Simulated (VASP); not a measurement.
Output of a VASP run:

File OSZICAR:
```
...
DAV:   5    -0.899025823242E+01   -0.99556E-06   -0.26875E-05  5492   0.733E-02    0.423E-03
DAV:   6    -0.899025808744E+01    0.14498E-06   -0.55223E-07  2899   0.252E-02
   6 F= -.89902581E+01 E0= -.89902199E+01  d E =-.232528E-02
       N       E                     dE             d eps       ncg     rms          rms(c)
DAV:   1    -0.898949459244E+01    0.76364E-03   -0.77811E-01  4868   0.298E+01    0.436E-01
DAV:   2    -0.899259327010E+01   -0.30987E-02   -0.64787E-02  5308   0.238E+00    0.203E-01
DAV:   3    -0.899141015128E+01    0.11831E-02   -0.21219E-03  5831   0.991E-01    0.101E-01
DAV:   4    -0.899118017986E+01    0.22997E-03   -0.56321E-04  6204   0.414E-01    0.581E-02
DAV:   5    -0.899118204642E+01   -0.18666E-05   -0.38712E-05  5490   0.871E-02    0.533E-03
DAV:   6    -0.899118181313E+01    0.23329E-06   -0.85331E-07  3169   0.298E-02
   7 F= -.89911818E+01 E0= -.89912704E+01  d E =-.324901E-02
       N       E                     dE             d eps       ncg     rms          rms(c)
DAV:   1    -0.899567277260E+01   -0.44907E-02   -0.55005E-01  4876   0.242E+01    0.646E-01
DAV:   2    -0.899422969775E+01    0.14431E-02   -0.48293E-02  5237   0.230E+00    0.258E-01
DAV:   3    -0.899184054271E+01    0.23892E-02   -0.36237E-03  5425   0.126E+00    0.106E-01
DAV:   4    -0.899152134206E+01    0.31920E-03   -0.10537E-03  5593   0.590E-01    0.650E-02
DAV:   5    -0.899153776663E+01   -0.16425E-04   -0.66296E-05  5498   0.135E-01    0.833E-03
DAV:   6    -0.899153662183E+01    0.11448E-05   -0.39596E-06  4556   0.464E-02    0.404E-03
DAV:   7    -0.899153584517E+01    0.77666E-06   -0.72044E-07  2381   0.172E-02
   8 F= -.89915358E+01 E0= -.89917202E+01  d E =-.354032E-03
       N       E                     dE             d eps       ncg     rms          rms(c)
DAV:   1    -0.899226475205E+01   -0.72813E-03   -0.72139E-02  4927   0.878E+00    0.235E-01
DAV:   2    -0.899207261527E+01    0.19214E-03   -0.62720E-03  5344   0.839E-01    0.936E-02
DAV:   3    -0.899175970224E+01    0.31291E-03   -0.44708E-04  5434   0.452E-01    0.387E-02
DAV:   4    -0.899171311788E+01    0.46584E-04   -0.14597E-04  5559   0.213E-01    0.233E-02
DAV:   5    -0.899171226713E+01    0.85075E-06   -0.88920E-06  5375   0.476E-02
   9 F= -.89917123E+01 E0= -.89918697E+01  d E =-.530454E-03
       N       E                     dE             d eps       ncg     rms          rms(c)
DAV:   1    -0.899171805553E+01   -0.49377E-05   -0.94438E-04  4956   0.101E+00    0.267E-02
DAV:   2    -0.899171529015E+01    0.27654E-05   -0.82574E-05  5325   0.958E-02    0.107E-02
DAV:   3    -0.899171114544E+01    0.41447E-05   -0.49230E-06  4347   0.528E-02    0.473E-03
DAV:   4    -0.899171040719E+01    0.73825E-06   -0.16345E-06  1945   0.337E-02
  10 F= -.89917104E+01 E0= -.89918639E+01  d E =-.528594E-03
       N       E                     dE             d eps       ncg     rms          rms(c)
DAV:   1    -0.899194134479E+01   -0.23020E-03   -0.21687E-02  4984   0.389E+00    0.918E-02
DAV:   2    -0.899187029219E+01    0.71053E-04   -0.12395E-03  5182   0.359E-01    0.473E-02
DAV:   3    -0.899179213089E+01    0.78161E-04   -0.93378E-05  5908   0.165E-01    0.262E-02
DAV:   4    -0.899178666227E+01    0.54686E-05   -0.20382E-05  5877   0.494E-02    0.144E-02
DAV:   5    -0.899178672860E+01   -0.66331E-07   -0.63479E-07  2294   0.167E-02
  11 F= -.89917867E+01 E0= -.89919011E+01  d E =-.763214E-04
```

OUTCAR:
```
------------------------ aborting loop because EDIFF is reached ----------------------------------------
  FORCE on cell =-STRESS in cart. coord.  units (eV):
  Direction    XX          YY          ZZ          XY          YZ          ZX
  --------------------------------------------------------------------------------------
  Total       -0.0030138     -0.0018198      0.0043199     -0.0014774      0.0000000      0.0000000
  in kB       -0.0782295     -0.0472358      0.1121312     -0.0383484      0.0000000      0.0000000
  external PRESSURE =      -0.0044447 kB  Pullay stress =       0.0000000 kB
  volume of cell :       61.72
      direct lattice vectors                 reciprocal lattice vectors
     1.788322315 -3.097888195  0.000000000     0.279524209 -0.161439209  0.000000000
     1.789643389  3.098681259  0.000000000     0.279452668  0.161320038  0.000000000
     0.000000000  0.000000000  5.567976699     0.000000000  0.000000000  0.179598453
 POSITION                                       TOTAL-FORCE (eV/Angst)
 -----------------------------------------------------------------------------------
      1.84985      1.05809      1.39199        -0.003907     -0.000602      0.000000
      1.84637     -1.00801      4.17598         0.003907      0.000602      0.000000
 -----------------------------------------------------------------------------------
    total drift:                               -0.000003      0.000004     -0.000000
  FREE ENERGIE OF THE ION-ELECTRON SYSTEM (eV)
  ---------------------------------------------------
  free  energy   TOTEN  =        -8.9917867286 eV

  energy  without entropy=       -8.9921298743  energy(sigma->0) =       -8.99190111

 reached required accuracy - stopping structural energy minimisation
```
(Selected blocks of OUTCAR.)

**POSCAR**
```
Er
1
    1.8156000000    -3.1447110000     0.0000000000
    1.8156000000     3.1447110000     0.0000000000
    0.0000000000     0.0000000000     5.7018000000
Er
2
Direct
  0.3584300705   0.7076637828   0.2500000000
  0.6666670000   0.3333330000   0.7500000000
```

**Question.** Write an INCAR and KPOINTS that could have produced this output.

**Answer.** This is not unique; one that fits is the input of the run itself, PBE GGA, plane waves, VASP's PBE PAW potentials (set 64).

### KPOINTS
```
kpoints
0
gamma
9 9 5
0 0 0
```

### INCAR
```
SYSTEM = Er
PREC = Accurate
ENCUT = 400
EDIFF = 1E-6
NELM = 100
ALGO = Normal
LREAL = .FALSE.
LASPH = .TRUE.
ISMEAR = 1
SIGMA = 0.1
GGA = PE
LMAXMIX = 6
LWAVE = .FALSE.
LCHARG = .FALSE.
ISIF = 3
IBRION = 2
NSW = 40
EDIFFG = -0.01
```

POTCAR, in this order: Er_3 (PBE.64 set). Program: vasp_std.

The 4f electrons are frozen in the core of the lanthanide potential, so 4f levels, which can set the real gap, and their magnetism are missing. Energy and stress use the plane-wave basis of the starting cell.

The compound is Er in the hcp structure. In the starting cell atoms are displaced from their ideal sites. This run relaxes it. Symmetry was kept, so distortions that lower it aren't found.
